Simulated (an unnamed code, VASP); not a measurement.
# Ga (dimer Ga chain): VASP beside the unnamed code

One calculation is typed for both programs; each brings its own data sets. How far apart do they land? The structure shown is the start of the unnamed-code relaxation below; VASP solves that cell, so the two are compared at the walk's first step.

Program: the unnamed code. Level of theory: plane waves, with VASP 6.6.1 beside it; PBE and LDA. Results are calculated unless marked as measured.

## 1. Starting point

The cell holds 2 atoms: 2 Ga. Its edges and angles: a = 7.500 Å, b = 7.500 Å, c = 4.636 Å, α = 90.0°, β = 90.0°, γ = 90.0°. Vacuum lies along a and b. The structure's axis is c.

As a file:

```cif
data_structure
_symmetry_space_group_name_H-M 'P 1'
_symmetry_Int_Tables_number 1
_cell_length_a 7.5000
_cell_length_b 7.5000
_cell_length_c 4.6360
_cell_angle_alpha 90.000
_cell_angle_beta 90.000
_cell_angle_gamma 90.000
_cell_volume 260.78
loop_
_atom_site_label
_atom_site_type_symbol
_atom_site_fract_x
_atom_site_fract_y
_atom_site_fract_z
_atom_site_occupancy
Ga1 Ga 0.50000 0.50000 0.00000 1
Ga2 Ga 0.50000 0.50000 0.45000 1
```

## 2. The unnamed code: relaxation, PBE

The unnamed code runs on its default PAW (the set named soft_2) files.

The two programs are compared at the cell with which this relaxation starts, whose forces are those of its first step.

Contents of input.yaml:

```yaml
crystal:
  lattice:
    - [7.5, 0.0, 0.0]
    - [0.0, 7.5, 0.0]
    - [0.0, 0.0, 4.636]
  atoms:
    - { symbol: Ga, position: [0.5, 0.5, 0.0] }
    - { symbol: Ga, position: [0.5, 0.5, 0.45] }
kpoints:
  mp_grid: { grid: [1, 1, 18] }
scf:
  occupations: { method: fermi_dirac, width: 0.05 }
hamiltonian:
  xc: pbe
relax:
  cell: { fix: [a, b, alpha, beta, gamma] }
  max_steps: 60
```

On the command line:

```console
> dft run input.yaml --threads 4 --pin off --max-ram 8192MiB --backend cpu --events-out ev --progress --plain --runs-dir out
```

Numbers of over 12 decimals in the logs are rounded to 6 here.

The log of the run:

```text
Engine: dft, aarch64-unknown-linux-gnu
Pseudopotentials: kind: paw
Pseudopotential: Ga, paw, valence charge 13, recommended cutoff 420 eV (normal), Ga.paw
Functional definition: PBE
  parameter kappa = 0.804
  parameter beta = 0.066725
  exchange = pbe_x(kappa = kappa, mu = beta*pi^2/3)
  correlation = pbe_c(beta = beta)
Crystal: 2 atoms, lattice volume = 260.775 Å³
Basis set: ecut = 420 eV, 5111 PW (Γ), exchange–correlation on 108×108×64 points (8 copies of the dense FFT grid, shifted against one another)
Bands: 17, of which v1, the nominal top of the filled ones, is band 13 counted from 1 (12 counted from 0)
Symmetry: 16 space group operations
Space group: P4/mmm (ITA 123), of the structure as read, at distance tolerance 6.4e-5 Å
k-points: 10 of 18
Non-local potential: Ga, projectors of the file, l = 0: 2, l = 1: 2, l = 2: 3, l = 3: 1
PAW form: soft (Blöchl's): semilocal exchange-correlation on the pseudo side does not see the compensation charge
PAW one-centre angular grid: Ga, 590 points (default); XC on 64 Gauss nodes
Initial density: superposition of atomic densities (neutral atoms: chi_scale 0, normalization atom), corrected by the library's trained network
Initial wavefunctions: pseudopotential atomic-orbital guess
Functional: x = pbe(κ = 0.804, μ = 0.219515), c = pbe(β = 0.066725)
SCF iter   1: F=—  HF=-7562.787489 eV  |F-HF|=—  |Δ(HF+E_count)|=         —  Δρ=1.92e-3  dr2=4.42e-3  ethr=1.77e-3  ⟨swp⟩=5.8  Hψ=840  notcnv=0
preconditioner: auto → LDOS  [metal: Δε(μ)=0.108 eV  Ē_g=15.020 eV  σ=0.050 eV  W_gap=0.47  n_scr=30 (ndim 8)  ℏωp=11.7 eV  f_vac=0.662  D(μ)=2.52/eV (n_scr^D=8)  β→1.0]
SCF iter   2: F=—  HF=-7562.791922 eV  |F-HF|=—  |Δ(HF+E_count)|=   4.43e-3  Δρ=4.67e-4  dr2=4.90e-4  ethr=1.70e-5  ⟨swp⟩=2.9  Hψ=432  notcnv=0
SCF iter   3: F=—  HF=-7562.792334 eV  |F-HF|=—  |Δ(HF+E_count)|=   4.12e-4  Δρ=4.86e-4  dr2=4.84e-4  ethr=1.88e-6  ⟨swp⟩=2.0  Hψ=333  notcnv=0
SCF iter   4: F=—  HF=-7562.791911 eV  |F-HF|=—  |Δ(HF+E_count)|=   4.23e-4  Δρ=8.51e-5  dr2=3.54e-5  ethr=1.86e-6  ⟨swp⟩=2.0  Hψ=301  notcnv=0
SCF iter   5: F=—  HF=-7562.791904 eV  |F-HF|=—  |Δ(HF+E_count)|=   6.20e-6  Δρ=4.43e-5  dr2=6.96e-6  ethr=1.36e-7  ⟨swp⟩=2.0  Hψ=301  notcnv=0
SCF iter   6: F=—  HF=-7562.791905 eV  |F-HF|=—  |Δ(HF+E_count)|=   3.60e-7  Δρ=6.27e-6  dr2=1.52e-7  ethr=2.68e-8  ⟨swp⟩=2.0  Hψ=301  notcnv=0
SCF iter   7: F=-7562.791905 eV  HF=-7562.791905 eV  |F-HF|=1.12e-9  |Δ(HF+E_count)|=   2.43e-7  Δρ=1.18e-6  dr2=9.03e-9  ethr=3.85e-10  ⟨swp⟩=4.6  Hψ=523  notcnv=0
SCF 1 converged in 7 iterations: F = -7562.791905 eV  dr2 = 9.03e-9
  greatest PAW one-centre occupation: 0.995 electrons in one spin orbital (limit 2), on the Ga atom at site 1 (counted from 0), in its partial waves of l = 2
relax step   1: F+E_penalty+E_count = -7562.79190490 eV  Δ(F+E_penalty+E_count) = +0.000e0 eV  max|allowed force component| = 4.964e0 eV/Å  Δτ_max = 0.0000 Å  P = +0.814 GPa  Ω = 260.775 Å³  fix = [a, b, alpha, beta, gamma]  reactions: a +0.185, b +0.185 GPa  (7 SCF iters, dr2 threshold 1.00e-7 eV, accepted)
[...]
relax step   2: F+E_penalty+E_count = -7563.33631440 eV  Δ(F+E_penalty+E_count) = -5.444e-1 eV  max|allowed force component| = 5.250e-2 eV/Å  Δτ_max = 0.1147 Å  P = +0.315 GPa  Ω = 255.371 Å³  energy of the carried Pulay correction = +2.113e-4 eV  fix = [a, b, alpha, beta, gamma]  reactions: a +0.197, b +0.197 GPa  (7 SCF iters, dr2 threshold 2.00e-7 eV, accepted)
[...]
relax step   3: F+E_penalty+E_count = -7563.33919540 eV  Δ(F+E_penalty+E_count) = -2.881e-3 eV  max|allowed force component| = 1.441e-1 eV/Å  Δτ_max = 0.0022 Å  P = +0.184 GPa  Ω = 256.909 Å³  energy of the carried Pulay correction = +1.507e-4 eV  fix = [a, b, alpha, beta, gamma]  reactions: a +0.197, b +0.197 GPa  (6 SCF iters, dr2 threshold 2.00e-7 eV, accepted)
[...]
relax step   4: F+E_penalty+E_count = -7563.33996935 eV  Δ(F+E_penalty+E_count) = -7.739e-4 eV  max|allowed force component| = 3.908e-3 eV/Å  Δτ_max = 0.0033 Å  P = +0.138 GPa  Ω = 257.516 Å³  energy of the carried Pulay correction = +1.269e-4 eV  fix = [a, b, alpha, beta, gamma]  reactions: a +0.197, b +0.197 GPa  (5 SCF iters, dr2 threshold 2.00e-7 eV, accepted)
[...]
relax step   5: F+E_penalty+E_count = -7563.33987695 eV  Δ(F+E_penalty+E_count) = +9.240e-5 eV  max|allowed force component| = 3.962e-3 eV/Å  Δτ_max = 0.0000 Å  P = +0.138 GPa  Ω = 257.516 Å³  fix = [a, b, alpha, beta, gamma]  reactions: a +0.197, b +0.197 GPa  stress off target by 1.81e-2 GPa on what of the cell is left free  SCF on the basis re-selected at this cell (its energy is not comparable with the rows above)  (6 SCF iters)
basis re-selected at this cell: Δ(F+E_penalty+E_count) = +9.240e-5 eV, ΔP = -0.000 GPa vs the last step (what re-selecting the basis moved, of the pressure what is left beyond the Pulay correction that the steps carried, after the strain that the cell walked since its last selection, with what the two solves' SCF thresholds leave and, on support functions, any second-order correction that the steps lacked; it is no m [...]
SCF converged after 6 iterations
Free energy (F): -7563.339877 eV
Harris-Foulkes:  -7563.339877 eV  (|F-HF|=1.00e-11)
Internal energy: -7563.324173 eV  (E = F + TS)
E sigma→0 (E₀):  -7563.332025 eV
Entropy (-TS):   -0.015703 eV (-7.852 meV/atom)
Fermi energy:    -2.090800 eV
--- Per-component energies (eV) ---
  E_band       = -381.866581
  E_kinetic    = 228.139366
  E_local      = -7506.825365  (includes V_loc(G=0)·N_el)
  E_nonlocal   = 843.354844
  E_hartree    = 3488.022237
  E_xc         = -135.899264
  E_vxc        = -112.312532  (∫ρ·V_xc dr)
  E_paw        = -3970.469136  (= ΣΔE_a)
  E_vpaw       = -810.267063  (= ΣTr[D̂ρ^β])
  E_aug_tail   = -0.000234  (compensation charges beyond the density's cutoff)
  E_ewald      = -509.646621
  E_smearing   = -0.015703  (= −TS)
  E_closure    = 0.000000  (closes the sum)
  Σ components = -7563.339877   (vs F -7563.339877, Δ=0.00e0)
--- Forces (eV/Å), atoms counted from 1 ---
  atom   1  Ga    -0.00000000     0.00000000    -0.00396204
  atom   2  Ga     0.00000000     0.00000000     0.00396204
  max |Σ_I F_I| component: 1.01e-28 eV/Å
--- Stress (GPa, compression-positive) ---
        0.197396       0.000000       0.000000
        0.000000       0.197396       0.000000
        0.000000       0.000000       0.018055
  P = ⅓ Tr σ = 0.1376 GPa (1.376 kbar)
--- Relaxed structure (4 steps of the walk, 4 accepted, 1 SCFs on fresh bases) ---
  F+E_penalty+E_count = -7563.33987695 eV   max|allowed force component| = 3.962e-3 eV/Å   (the final SCF, on the basis selected at the relaxed cell)
  cell:  # Å, volume = 257.5164 Å³
    - [7.5, 0.0, 0.0]
    - [0.0, 7.5, 0.0]
    - [0.0, 0.0, 4.578070]
  atoms:
    - { symbol: Ga, position: [0.5, 0.5, -0.024980] }
    - { symbol: Ga, position: [0.5, 0.5, 0.474980] }
```

Run time: 3.2 s. Hardware: 4 threads of Arm Neoverse V2, shared host.

## 3. VASP: single point, PBE, start cell, pair 1

The same cell, functional, mesh and smearing now go to VASP, with its own data sets.

Lines of VASP's logs that name or quote its potential files are left out.

Contents of INCAR:

```
SYSTEM = Ga
PREC = Accurate
ENCUT = 400
EDIFF = 1E-06
NELM = 120
ISMEAR = -1
SIGMA = 0.05
LREAL = .FALSE.
ALGO = Normal
GGA = PE
NBANDS = 19
LORBIT = 11
LWAVE = .FALSE.
LCHARG = .FALSE.
ISIF = 2
LASPH = .TRUE.
GGA_COMPAT = .FALSE.
KPAR = 2
```

Contents of POSCAR:

```
Ga
1.0
    7.5000000000      0.0000000000      0.0000000000
    0.0000000000      7.5000000000      0.0000000000
    0.0000000000      0.0000000000      4.6360000000
Ga
2
Direct
    0.5000000000      0.5000000000      0.0000000000
    0.5000000000      0.5000000000      0.4500000000
```

Contents of KPOINTS:

```
Automatic mesh
0
Gamma
1 1 18
0 0 0
```

Potentials, in the order of the species: Ga_d (PBE family, release 64).

On the command line:

```console
> mpirun -np 2 vasp_std
```

The log of the run:

```text
[banner, memory and clock lines left out]
running    2 mpi-ranks, on    1 nodes
 distrk:  each k-point on    1 cores,    2 groups
 distr:  one band on    1 cores,    1 groups

 POSCAR found type information on POSCAR Ga
 POSCAR found :  1 types and       2 ions
 LDA part: xc-table for (Slater+PW92), standard interpolation
 POSCAR, INCAR and KPOINTS ok, starting setup
 FFT: planning ... GRIDC
 FFT: planning ... GRID_SOFT
 FFT: planning ... GRID
 WAVECAR not read
 entering main loop
       N       E                     dE             d eps       ncg     rms          rms(c)
DAV:   1     0.110537244754E+03    0.11054E+03   -0.11046E+04   412   0.104E+03
DAV:   2     0.499606751986E+01   -0.10554E+03   -0.10307E+03   463   0.229E+02
DAV:   3    -0.252011895555E+01   -0.75162E+01   -0.74258E+01   443   0.736E+01
DAV:   4    -0.271609223356E+01   -0.19597E+00   -0.19578E+00   462   0.135E+01
DAV:   5    -0.272196679411E+01   -0.58746E-02   -0.58744E-02   521   0.223E+00    0.229E+00
DAV:   6    -0.261924219052E+01    0.10272E+00   -0.61074E-02   416   0.273E+00    0.132E+00
DAV:   7    -0.255241749609E+01    0.66825E-01   -0.18522E-01   386   0.266E+00    0.198E-01
DAV:   8    -0.255386026226E+01   -0.14428E-02   -0.17807E-02   422   0.129E+00    0.108E-01
DAV:   9    -0.255350740319E+01    0.35286E-03   -0.37115E-03   407   0.619E-01    0.519E-02
DAV:  10    -0.255361429661E+01   -0.10689E-03   -0.63495E-04   404   0.302E-01    0.333E-02
DAV:  11    -0.255367198517E+01   -0.57689E-04   -0.52826E-04   383   0.180E-01    0.207E-02
DAV:  12    -0.255377670703E+01   -0.10472E-03   -0.97216E-05   402   0.810E-02    0.142E-02
DAV:  13    -0.255391652520E+01   -0.13982E-03   -0.37586E-05   389   0.399E-02    0.386E-03
DAV:  14    -0.255393152066E+01   -0.14995E-04   -0.99485E-06   449   0.303E-02    0.288E-03
DAV:  15    -0.255393631296E+01   -0.47923E-05   -0.30531E-06   309   0.133E-02    0.382E-04
DAV:  16    -0.255393639609E+01   -0.83132E-07   -0.24873E-07   310   0.385E-03
   1 F= -.25539364E+01 E0= -.25431336E+01  d E =-.216056E-01
```

Hardware: 2 MPI ranks of Intel Xeon Platinum 8259CL at 2.50GHz (Skylake/Cascade Lake), shared host.

From OUTCAR (step 3):

```text
ion  position               nearest neighbor table
   1  0.500  0.500  0.000-   2 2.09   2 2.55
   2  0.500  0.500  0.450-   1 2.09   1 2.55

  LATTYP: Found a simple tetragonal cell.
 ALAT       =     7.5000000000
 C/A-ratio  =     0.6181333333

 Subroutine GETGRP returns: Found 16 space group operations
 (whereof  8 operations were pure point group operations)

The static configuration has the point symmetry C_4v.
 The point group associated with its full space group is D_4h.

 Found     10 irreducible k-points:

   k-points           NKPTS =     10   k-points in BZ     NKDIM =     10   number of bands    NBANDS=     19

   dimension x,y,z NGX =    50 NGY =   50 NGZ =   30
   dimension x,y,z NGXF=   100 NGYF=  100 NGZF=   60

   ENCUT  =  400.0 eV  29.40 Ry    5.42 a.u.  12.23 12.23  7.56*2*pi/ulx,y,z

   NELECT =      26.0000    total number of electrons

 k-points in reciprocal lattice and weights: Automatic mesh
   0.00000000  0.00000000  0.00000000       0.056
   0.00000000  0.00000000  0.05555556       0.111
   0.00000000  0.00000000  0.11111111       0.111
   0.00000000  0.00000000  0.16666667       0.111
   0.00000000  0.00000000  0.22222222       0.111
   0.00000000  0.00000000  0.27777778       0.111
   0.00000000  0.00000000  0.33333333       0.111
   0.00000000  0.00000000  0.38888889       0.111
   0.00000000  0.00000000  0.44444444       0.111
   0.00000000  0.00000000  0.50000000       0.056

 average (electrostatic) potential at core
       1 -73.5770       2 -73.5770

 E-fermi :  -2.7598

 k-point     1 :       0.0000    0.0000    0.0000
  band No.  band energies     occupation
    ...
     11     -10.6232      2.00000
     12      -4.0598      2.00000
     13      -3.2051      1.99973
     14      -3.2051      1.99973
     15      -2.7355      0.76175
     16       0.2169      0.00000
     17       1.6894      0.00000
     18       3.0791      0.00000
     19       3.0793      0.00000

 k-point     2 :       0.0000    0.0000    0.0556
  band No.  band energies     occupation
    ...
     10     -17.4324      2.00000
     11     -10.6059      2.00000
     12      -4.4102      2.00000
     13      -3.1819      1.99957
     14      -3.1819      1.99957
     15      -2.3399      0.00045
     16       0.2385      0.00000
     17       1.7108      0.00000
     18       2.8730      0.00000
     19       2.8730      0.00000

 k-point     3 :       0.0000    0.0000    0.1111
  band No.  band energies     occupation
    ...
     10     -17.4535      2.00000
     11     -10.5541      2.00000
     12      -5.0283      2.00000
     13      -3.1126      1.99828
     14      -3.1126      1.99828
     15      -1.5872      0.00000
     16       0.3038      0.00000
     17       1.7749      0.00000
     18       2.4097      0.00000
     19       2.4097      0.00000

  Total        0.1994838      0.1994838      3.4387534      0.0000000      0.0000000      0.0000000
  in kB        1.2256096      1.2256096     21.1273810      0.0000000      0.0000000      0.0000000
  external PRESSURE =       7.8595334 kB  Pullay stress =       0.0000000 kB

  energy-cutoff  :      400.00
  volume of cell :      260.78
      direct lattice vectors                 reciprocal lattice vectors
     7.500000000  0.000000000  0.000000000     0.133333333  0.000000000  0.000000000
     0.000000000  7.500000000  0.000000000     0.000000000  0.133333333  0.000000000
     0.000000000  0.000000000  4.636000000     0.000000000  0.000000000  0.215703192

 POSITION                                       TOTAL-FORCE (eV/Angst)
 -----------------------------------------------------------------------------------
      3.75000      3.75000      0.00000         0.000000     -0.000000     -5.016591
      3.75000      3.75000      2.08620         0.000000      0.000000      5.016591
 -----------------------------------------------------------------------------------
    total drift:                               -0.000000     -0.000000     -0.000000

  FREE ENERGIE OF THE ION-ELECTRON SYSTEM (eV)
  ---------------------------------------------------
  free  energy   TOTEN  =        -2.5539363961 eV

  energy  without entropy=       -2.5323308358  energy(sigma->0) =       -2.54313362

 total charge
# of ion       s       p       d       tot
------------------------------------------
    1        1.014   0.702   9.930  11.647
    2        1.014   0.702   9.930  11.647
--------------------------------------------------
tot          2.029   1.404  19.861  23.293

[... 3 further parts left out ...]
```

## 4. Differences

Known differences besides the potentials themselves: the cutoff is 420 eV in the unnamed code and 400 eV in VASP. Total energies have different zeros and are not compared.

Forces (eV/Å; atoms numbered as in POSCAR):

```
atom       unnamed x, y, z          VASP x, y, z
 Ga1  0.000, 0.000, -4.964  0.000, 0.000, -5.017
 Ga2   0.000, 0.000, 4.964   0.000, 0.000, 5.017
```

The forces differ by 30 meV/Å r.m.s., which is 1.0 % of the r.m.s. force of 2.896 eV/Å (both taken over all components).

## 5. The unnamed code: relaxation, PBE

The two programs are compared at the cell with which this relaxation starts, whose forces are those of its first step.

The structure compared here is the start of the unnamed-code relaxation; VASP solves that cell, so the two are compared at the walk's first step.

input.yaml, the sections that differ from step 2:

```yaml
crystal:
  lattice:
    - [7.5, 0.0, 0.0]
    - [0.0, 7.5, 0.0]
    - [0.0, 0.0, 4.636]
  atoms:
    - { symbol: Ga, position: [0.5, 0.5, 0.0], spin: 0.5 }
    - { symbol: Ga, position: [0.5, 0.5, 0.45], spin: 0.5 }
magnetization:
  spin_polarized: true
# kpoints, scf, hamiltonian, relax: as in step 2
```

On the command line:

```console
> dft run input.yaml --threads 4 --pin off --max-ram 8192MiB --backend cpu --events-out ev --progress --plain --runs-dir out
```

The log of the run:

```text
[...]
Crystal: 2 atoms, lattice volume = 260.775 Å³
Basis set: ecut = 420 eV, 5111 PW (Γ), exchange–correlation on 108×108×64 points (8 copies of the dense FFT grid, shifted against one another)
Bands: 18, of which v1, the nominal top of the filled ones, is band 13 counted from 1 (12 counted from 0)
Symmetry: 16 space group operations
[...]
-0.000000       0.197396       0.000000
       -0.000000       0.000000       0.018176
  P = ⅓ Tr σ = 0.1377 GPa (1.377 kbar)
--- Relaxed structure (4 steps of the walk, 4 accepted, 1 SCFs on fresh bases) ---
[...]
cell:  # Å, volume = 257.5158 Å³
    - [7.5, 0.0, 0.0]
    - [0.0, 7.5, 0.0]
    - [0.0, 0.0, 4.578059]
  atoms:
    - { symbol: Ga, position: [0.5, 0.5, -0.024980] }
    - { symbol: Ga, position: [0.5, 0.5, 0.474980] }
[key lines of the parts left out:]
SCF converged after 5 iterations
Magnetization: -0.0000 μB (13.0000 up, 13.0000 down)
Free energy (F): -7563.339877 eV
Fermi energy:    -2.090801 eV
```

It took 7.6 s on 4 threads of Arm Neoverse V2, shared host.

## 6. VASP: single point, PBE, start cell, pair 2

The same cell, functional, mesh and smearing now go to VASP, with its own data sets.

Changes to INCAR since step 3:

```diff
@@ -4,3 +4,3 @@
 EDIFF = 1E-06
-NELM = 120
+NELM = 200
 ISMEAR = -1
@@ -10,3 +10,5 @@
 GGA = PE
-NBANDS = 19
+NBANDS = 20
+ISPIN = 2
+MAGMOM = -0 -0
 LORBIT = 11
```

POSCAR is that of step 3.

KPOINTS is that of step 3.

On the command line:

```console
> mpirun -np 2 vasp_std
```

The log of the run:

```text
[... set-up lines as in an earlier step ...]
 entering main loop
       N       E                     dE             d eps       ncg     rms          rms(c)
DAV:   1     0.113000924301E+03    0.11300E+03   -0.10857E+04   864   0.978E+02
DAV:   2     0.549660865684E+01   -0.10750E+03   -0.10561E+03   960   0.225E+02
DAV:   3    -0.248456223771E+01   -0.79812E+01   -0.79373E+01   920   0.726E+01
DAV:   4    -0.271472448277E+01   -0.23016E+00   -0.22990E+00  1004   0.138E+01
[...]
DAV:  15    -0.255392895707E+01   -0.13754E-04   -0.32931E-06   672   0.103E-02    0.202E-03
DAV:  16    -0.255393600014E+01   -0.70431E-05   -0.12125E-06   648   0.454E-03    0.607E-04
DAV:  17    -0.255393640019E+01   -0.40004E-06   -0.14808E-07   688   0.231E-03
   1 F= -.25539364E+01 E0= -.25431336E+01  d E =-.216056E-01  mag=     0.0000
```

From OUTCAR (step 6):

```text
  Total        0.1963861      0.1963861      3.4354523      0.0000000      0.0000000      0.0000000
  in kB        1.2065781      1.2065781     21.1070994      0.0000000      0.0000000      0.0000000
  external PRESSURE =       7.8400852 kB  Pullay stress =       0.0000000 kB

 POSITION                                       TOTAL-FORCE (eV/Angst)
 -----------------------------------------------------------------------------------
      3.75000      3.75000      0.00000         0.000000     -0.000000     -5.015776
      3.75000      3.75000      2.08620         0.000000      0.000000      5.015776
 -----------------------------------------------------------------------------------
    total drift:                               -0.000000     -0.000000     -0.000000

  FREE ENERGIE OF THE ION-ELECTRON SYSTEM (eV)
  ---------------------------------------------------
  free  energy   TOTEN  =        -2.5539364002 eV

  energy  without entropy=       -2.5323308483  energy(sigma->0) =       -2.54313362

 magnetization (x)
# of ion       s       p       d       tot
------------------------------------------
    1       -0.000   0.000  -0.000   0.000
    2       -0.000   0.000  -0.000   0.000
--------------------------------------------------
tot         -0.000   0.000  -0.000   0.000

[... 1 part as in an earlier step ...]

[... 2 further parts left out ...]
[key lines of the parts left out:]
E-fermi :  -2.7598
```

## 7. Differences

Forces (eV/Å; atoms numbered as in POSCAR):

```
atom       unnamed x, y, z          VASP x, y, z
 Ga1  0.000, 0.000, -4.964  0.000, 0.000, -5.016
 Ga2   0.000, 0.000, 4.964   0.000, 0.000, 5.016
```

The forces differ by 30 meV/Å r.m.s., which is 1.0 % of the r.m.s. force of 2.896 eV/Å (both taken over all components). Moments aren't recorded for both runs of this pair, so they may hold unlike magnetic states.

(Part 1 of 2 ends here.)

[Lines on the potential files, build, host, timing and source positions are cut from VASP's logs without a mark.]

[Logs are printed without paths, hosts, clocks, repeated set-up lines and the standing remarks that a program may print on its own settings, such as how far it seeks lower states.]

[Hosts, paths, dates, database ids (printed as entryN), source tags and the programs' standing remarks are cut or masked in the printed files.]

[VASP runs that did not converge can be left out without a line of their own.]
